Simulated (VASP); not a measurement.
# Al16N15 (a cell with a defect) in VASP: single point with LDA

Aim: the single point of Al16N15 (a cell with a defect) with LDA.

All numbers are computed with VASP 6.6.1; they aren't measurements. Logs are shortened: lines on timing, memory, paths and dates and some standing lists are left out, and cuts for length are marked.

## (1) The cell of the first run

The cell holds a defect, 31 atoms: a = 7.566 Å, b = 7.566 Å, c = 7.566 Å, α = 109.47°, β = 109.47°, γ = 109.47°.

## (2) Single point, LDA

Input file INCAR:

```
SYSTEM = Al16N15
PREC = Accurate ; ENCUT = 520
EDIFF = 1E-6 ; ISMEAR = 0
SIGMA = 0.01 ; LREAL = Auto
LASPH = .True. ; NELM = 80
ALGO = Normal ; ISIF = 2
LWAVE = .False. ; LCHARG = .False.
NBANDS = 82 ; NELECT = 122.0
LUSENCCL = .False.
```

Input file KPOINTS:

```
Automatic mesh
0
Gamma
  2 2 2
  0 0 0
```

Input file POSCAR:

```
Al16N15
1.0
   -4.3679871192      4.3679871192     -4.3679871192
    4.3679871192      4.3679871192      4.3679871192
    4.3679871192     -4.3679871192     -4.3679871192
Al N
16 15
Direct
    0.0000000000      0.0082642425      0.0000000000
    0.2506682811      0.5009373836      0.2506682811
    0.4997308975     -0.0009373836      0.4997308975
    0.7417357575      0.4917357575      0.7417357575
    0.7493317189      0.2502691025      0.0000000000
    0.0000000000      0.7500000000      0.2582642425
    0.2490626164      0.2497308975      0.4997308975
    0.5002691025      0.7500000000      0.7493317189
    0.5002691025      0.4993317189      0.0000000000
    0.7509373836      0.0006682811      0.2506682811
    0.0000000000      0.4993317189      0.5002691025
    0.2506682811      0.0006682811      0.7509373836
    0.2582642425      0.7500000000      0.0000000000
    0.4997308975      0.2497308975      0.2490626164
    0.7493317189      0.7500000000      0.5002691025
    0.0000000000      0.2502691025      0.7493317189
    0.2499539270      0.2490761992      0.2499539270
    0.5000000000      0.7500000000      0.5000000000
    0.7508777278      0.2509238008      0.7508777278
    0.7500460730     -0.0008777278      0.0000000000
    0.0000000000      0.5000460730      0.2491222722
    0.2499539270     -0.0000460730      0.4990761992
    0.5009238008      0.5008777278      0.7508777278
    0.5000000000      0.2500000000      0.0000000000
    0.7500460730      0.7500000000      0.2491222722
    0.0000000000      0.2500000000      0.5000000000
    0.2491222722      0.7500000000      0.7500460730
    0.2491222722      0.5000460730      0.0000000000
    0.4990761992     -0.0000460730      0.2499539270
    0.7508777278      0.5008777278      0.5009238008
    0.0000000000     -0.0008777278      0.7500460730
```

Potentials or basis: VASP PAW LDA potentials, release 64 (Al, N).

Started as:

```sh
$ cat potpaw_LDA.64/Al/POTCAR potpaw_LDA.64/N/POTCAR > POTCAR
$ mpirun -np 1 vasp_std > vasp.out
```

OUTCAR:

```text
SYSTEM = Al16N15
   PREC = Accurate
   ENCUT = 520
   EDIFF = 1E-6
   ISMEAR = 0
   LREAL = Auto
   LASPH = .True.
   NELM = 80
   ISIF = 2
   NELECT = 122.0

 ion  position               nearest neighbor table
   1  0.000  0.008  0.000-  17 1.87  20 1.87  31 1.87   2 3.04   5 3.04  16 3.04  12 3.09  14 3.09
                            10 3.09   7 3.09  15 3.09   8 3.09   6 3.19  13 3.19   4 3.19
   2  0.251  0.501  0.251-  18 1.89  28 1.89  21 1.89  17 1.90   1 3.04   3 3.08   8 3.08  15 3.08
                            13 3.09   6 3.09  14 3.09   7 3.09  11 3.09   9 3.09  16 3.10   5 3.10
   3  0.500  0.999  0.500-  18 1.89  22 1.89  29 1.89  19 1.90   4 3.04   2 3.08   8 3.08  15 3.08
                            13 3.09   6 3.09  10 3.09  12 3.09  16 3.09   5 3.09  14 3.10   7 3.10
   4  0.742  0.492  0.742-  19 1.87  23 1.87  30 1.87   3 3.04   7 3.04  14 3.04   5 3.09  15 3.09
                            16 3.09   8 3.09   9 3.09  11 3.09  13 3.19   1 3.19   6 3.19
   5  0.749  0.250  0.000-  24 1.89  19 1.89  21 1.89  20 1.90   1 3.04   9 3.08  14 3.08  12 3.08
                             6 3.09   4 3.09  11 3.09   3 3.09   8 3.09  10 3.09   2 3.10  16 3.10
   6  0.000  0.750  0.258-  22 1.87  25 1.87  21 1.87  11 3.04  12 3.04  15 3.04   5 3.09   7 3.09
                             9 3.09  10 3.09   2 3.09   3 3.09   1 3.19  13 3.19   4 3.19
   7  0.249  0.250  0.500-  26 1.89  22 1.89  17 1.89  23 1.90   4 3.04  10 3.08  11 3.08  16 3.08
                             6 3.09   1 3.09   2 3.09   9 3.09  12 3.09   8 3.09  14 3.10   3 3.10
   8  0.500  0.750  0.749-  18 1.89  23 1.89  20 1.89  27 1.90  13 3.04  15 3.08   2 3.08   3 3.08
                             4 3.09   1 3.09   5 3.09   7 3.09  11 3.09  12 3.09   9 3.10  10 3.10
   9  0.500  0.499  0.000-  24 1.89  23 1.89  25 1.89  28 1.90  13 3.04   5 3.08  14 3.08  12 3.08
[... 16 lines left out ...]
  18  0.500  0.750  0.500-   2 1.89   3 1.89   8 1.89  15 1.89
  19  0.751  0.251  0.751-   4 1.87   5 1.89  16 1.89   3 1.90
  20  0.750  0.999  0.000-   1 1.87   8 1.89  10 1.89   5 1.90
  21  0.000  0.500  0.249-   6 1.87   5 1.89   2 1.89  11 1.90
  22  0.250  1.000  0.499-   6 1.87   3 1.89   7 1.89  12 1.90
  23  0.501  0.501  0.751-   4 1.87   8 1.89   9 1.89   7 1.90
  24  0.500  0.250  0.000-   5 1.89   9 1.89  12 1.89  14 1.89
  25  0.750  0.750  0.249-   6 1.87   9 1.89  10 1.89  15 1.90
  26  0.000  0.250  0.500-   7 1.89  10 1.89  11 1.89  16 1.89
  27  0.249  0.750  0.750-  13 1.87  11 1.89  12 1.89   8 1.90
  28  0.249  0.500  0.000-  13 1.87   2 1.89  16 1.89   9 1.90
  29  0.499  1.000  0.250-  13 1.87   3 1.89  14 1.89  10 1.90
  30  0.751  0.501  0.501-   4 1.87  11 1.89  15 1.89  14 1.90
  31  0.000  0.999  0.750-   1 1.87  15 1.89  12 1.89  16 1.90

  LATTYP: Found a body centered cubic cell.
 ALAT       =     8.7359742384

  Lattice vectors:

 A1 = (  -4.3679871192,   4.3679871192,  -4.3679871192)
 A2 = (   4.3679871192,   4.3679871192,   4.3679871192)
 A3 = (   4.3679871192,  -4.3679871192,  -4.3679871192)

Analysis of symmetry for initial positions (statically):
=====================================================================
 Subroutine PRICEL returns:
 Original cell was already a primitive cell.

 Routine SETGRP: Setting up the symmetry group for a
 body centered cubic supercell.

 Subroutine GETGRP returns: Found 24 space group operations
 (whereof  6 operations were pure point group operations)
 out of a pool of 48 trial point group operations.

The static configuration has the point symmetry C_3v.
 The point group associated with its full space group is T_d .

Analysis of symmetry for dynamics (positions and initial velocities):
=====================================================================
 Subroutine PRICEL returns:
 Original cell was already a primitive cell.

 Routine SETGRP: Setting up the symmetry group for a
 body centered cubic supercell.

 Subroutine GETGRP returns: Found 24 space group operations
 (whereof  6 operations were pure point group operations)
 out of a pool of 48 trial point group operations.

The dynamic configuration has the point symmetry C_3v.
 The point group associated with its full space group is T_d .

 Subroutine INISYM returns: Found 24 space group operations
 (whereof  6 operations are pure point group operations),
 and found     1 'primitive' translations

----------------------------------------------------------------------------------------

                                     Primitive cell

  volume of cell :     333.3527

  direct lattice vectors                    reciprocal lattice vectors
    -4.367987119  4.367987119 -4.367987119     0.000000000  0.114469202 -0.114469202
     4.367987119  4.367987119  4.367987119     0.114469202  0.114469202  0.000000000
     4.367987119 -4.367987119 -4.367987119     0.114469202  0.000000000 -0.114469202

  length of vectors
[... 77 lines left out ...]
 Generating k-lattice:

  Cartesian coordinates                     Fractional coordinates (reciprocal lattice)
     0.000000000  0.057234601 -0.057234601     0.500000000  0.000000000  0.000000000
     0.057234601  0.057234601  0.000000000     0.000000000  0.500000000  0.000000000
     0.057234601  0.000000000 -0.057234601     0.000000000  0.000000000  0.500000000

  Length of vectors
     0.080941949  0.080941949  0.080941949

  Shift w.r.t. Gamma in fractional coordinates (k-lattice)
     0.000000000  0.000000000  0.000000000

 Subroutine IBZKPT returns following result:
 ===========================================

 Found      3 irreducible k-points:

 Following reciprocal coordinates:
            Coordinates               Weight
  0.000000  0.000000  0.000000      1.000000
  0.500000  0.000000  0.000000      6.000000
  0.500000  0.500000  0.500000      1.000000
   k-points           NKPTS =      3   k-points in BZ     NKDIM =      3   number of bands    NBANDS=     82
   number of dos      NEDOS =    301   number of ions     NIONS =     31
   total plane-waves  NPLWV = 175616
   dimension x,y,z NGX =    56 NGY =   56 NGZ =   56
   dimension x,y,z NGXF=   112 NGYF=  112 NGZF=  112
   ions per type =              16  15
   NGX,Y,Z   is equivalent  to a cutoff of  12.31, 12.31, 12.31 a.u.
   NGXF,Y,Z  is equivalent  to a cutoff of  24.61, 24.61, 24.61 a.u.
 SYSTEM =  Al16N15
   PREC   = accura    normal or accurate (medium, high low for compatibility)
   ISTART =      0    job   : 0-new  1-cont  2-samecut
   ICHARG =      2    charge: 1-file 2-atom 10-const
   ISPIN  =      1    spin polarized calculation?
   LNONCOLLINEAR =      F non collinear calculations
   LSORBIT =      F    spin-orbit coupling
   LASPH  =      T    aspherical Exc in radial PAW
   ENCUT  =  520.0 eV  38.22 Ry    6.18 a.u.  14.07 14.07 14.07*2*pi/ulx,y,z
   NELM   =     80;   NELMIN=  2; NELMDL= -5     # of ELM steps
   EDIFF  = 0.1E-05   stopping-criterion for ELM
   LREAL  =      T    real-space projection
   EDIFFG = 0.1E-04   stopping-criterion for IOM
   NSW    =      0    number of steps for IOM
   IBRION =     -1    ionic relax: 0-MD 1-quasi-New 2-CG
   NFREE  =      0    steps in history (QN), initial steepest desc. (CG)
   ISIF   =      2    stress and relaxation
   ISYM   =      2    0-nonsym 1-usesym 2-fastsym
   POTIM  = 0.5000    time-step for ionic-motion
   TEBEG  =    0.0;   TEEND  =   0.0 temperature during run
   PSTRESS=    0.0 pullay stress
   NELECT =     122.0000    total number of electrons
   NUPDOWN=      -1.0000    fix difference up-down
   EMIN   =  10.00;   EMAX   =-10.00  energy-range for DOS
   EFERMI =   0.00;   METHOD = LEGACY
   ISMEAR =     0;   SIGMA  =   0.01  broadening in eV -4-tet -1-fermi 0-gaus
   EFERMI_NEDOS =   21; number of points for ismear=-14 and -15
   IALGO  =     38    algorithm
   IMIX   =      4    mixing-type and parameters
     AMIX     =   0.40;   BMIX     =  1.00
     AMIX_MAG =   1.60;   BMIX_MAG =  1.00
  volume/ion in A,a.u.               =      10.75        72.57
  Fermi-wavevector in a.u.,A,eV,Ry     =   1.171009  2.212885 18.657141  1.371261
  Thomas-Fermi vector in A             =   2.307459
   LORBIT       =      0    0 simple, 1 ext, 2 COOP (PROOUT), +10 PAW based schemes
   GGA     = CA    functional components
   LHFCALC =     F    Hartree Fock is set to
   AEXX    =    0.0000 exact exchange contribution
   IVDW    =     0    specifies the selected vdW correction
   LEPSILON=     F    determine dielectric tensor
   LRPA    =     F    only Hartree local field effects (RPA)
 non-spin polarized calculation
 Gauss-broadening in eV      SIGMA  =   0.01
  energy-cutoff  :      520.00
  volume of cell :      333.35
 maximum number of plane-waves:      8992
   NGX = 29   NGY = 29   NGZ = 29

 number of electron     121.9999972 magnetization

 Free energy of the ion-electron system (eV)
  ---------------------------------------------------
  ext. energy  EPLUGINS =         0.00000000
  ---------------------------------------------------
  free energy    TOTEN  =      -256.05334154 eV

  energy without entropy =     -256.05334154  energy(sigma->0) =     -256.05334154

 E-fermi :   6.3607     XC(G=0): -11.1092

 val. band max:        6.2873077936   @ k =   0.5000   0.5000   0.5000
 cond. band min:       8.9025905566   @ k =   0.0000   0.0000   0.0000
 fundamental gap:      2.6152827630
 Fermi energy:         6.3606850576

 k-point     1 :       0.0000    0.0000    0.0000
  band No.  band energies     occupation
      1      -9.1739      2.00000
      2      -7.3376      2.00000
      3      -7.3376      2.00000
      4      -7.3376      2.00000
      5      -7.3194      2.00000
      6      -7.3194      2.00000
[... 217 lines left out ...]
     72      11.7010      0.00000
     73      12.0836      0.00000
 [bands above 73 left out]

------------------------ aborting loop because EDIFF is reached ----------------------------------------

  FORCE on cell =-STRESS in cart. coord.  units (eV):
  Direction    XX          YY          ZZ          XY          YZ          ZX
  --------------------------------------------------------------------------------------
  -------------------------------------------------------------------------------------
  Total      -16.5277959    -16.5277959    -16.5277959     -0.0000000     -0.0000000     -0.0000000
  in kB      -79.4367531    -79.4367531    -79.4367531     -0.0000000     -0.0000000     -0.0000000
  external PRESSURE =     -79.4367531 kB  Pullay stress =       0.0000000 kB

 VOLUME and BASIS-vectors are now :
 -----------------------------------------------------------------------------
  energy-cutoff  :      520.00
  volume of cell :      333.35
      direct lattice vectors                 reciprocal lattice vectors
    -4.367987119  4.367987119 -4.367987119     0.000000000  0.114469202 -0.114469202
     4.367987119  4.367987119  4.367987119     0.114469202  0.114469202  0.000000000
     4.367987119 -4.367987119 -4.367987119     0.114469202  0.000000000 -0.114469202

 POSITION                                       TOTAL-FORCE (eV/Angst)
 -----------------------------------------------------------------------------------
      0.03610      0.03610      0.03610        -0.017537     -0.017537     -0.017537
      2.18809      2.18809     -0.00174        -0.002647     -0.002647      0.005718
      4.36389      4.36389     -0.00174         0.002647      0.002647      0.005718
      2.14790      2.14790     -4.33189         0.017537      0.017537     -0.017537
     -2.17990      4.36624     -2.17990        -0.002647      0.005718     -0.002647
      4.40409      2.14790      2.14790        -0.017537      0.017537      0.017537
[... 23 lines left out ...]
      1.09603      3.27962     -3.28003        -0.002788      0.012567      0.002788
      7.64034      1.08796      1.08796        -0.012567      0.002788      0.002788
 -----------------------------------------------------------------------------------
    total drift:                                0.000009      0.000008     -0.000009

  FREE ENERGIE OF THE ION-ELECTRON SYSTEM (eV)
  ---------------------------------------------------
  free  energy   TOTEN  =      -256.0533415370 eV

  energy  without entropy=     -256.0533415370  energy(sigma->0) =     -256.05334154
```

Wall time 33 s (1 × NVIDIA H100 80GB with 1 thread of AMD EPYC 7R13 (Zen 3), shared host); peak memory 1.4 GiB.

Results:

```yaml
Free_energy: -256.0533 eV
Largest_force: 0.030 eV/Å
```

Forces in eV/Å, atoms in the order of the input:
```
Al  -0.018 -0.018 -0.018
Al  -0.003 -0.003  0.006
Al   0.003  0.003  0.006
Al   0.018  0.018 -0.018
Al  -0.003  0.006 -0.003
Al  -0.018  0.018  0.018
Al  -0.006  0.003 -0.003
Al   0.003 -0.003 -0.006
Al   0.003  0.006  0.003
Al  -0.006 -0.003  0.003
Al   0.006  0.003  0.003
Al  -0.003 -0.006  0.003
Al   0.018 -0.018  0.018
Al   0.003 -0.006 -0.003
Al  -0.003  0.003 -0.006
Al   0.006 -0.003 -0.003
N    0.003  0.003 -0.013
N    0.000  0.000  0.000
N   -0.003 -0.003 -0.013
N    0.003 -0.013  0.003
N   -0.013 -0.003 -0.003
N    0.003  0.013 -0.003
N    0.013 -0.003  0.003
N    0.000  0.000  0.000
N    0.003 -0.003  0.013
N    0.000  0.000  0.000
N   -0.003  0.003  0.013
N   -0.003 -0.013 -0.003
N    0.013  0.003 -0.003
N   -0.003  0.013  0.003
N   -0.013  0.003  0.003
```

Caveat: the k points lie up to 0.51 Å⁻¹ apart; the cell carries a net charge on a neutralising background, which shifts energy and pressure; the cell is charged against a uniform background, so pressure and absolute levels hang on convention.
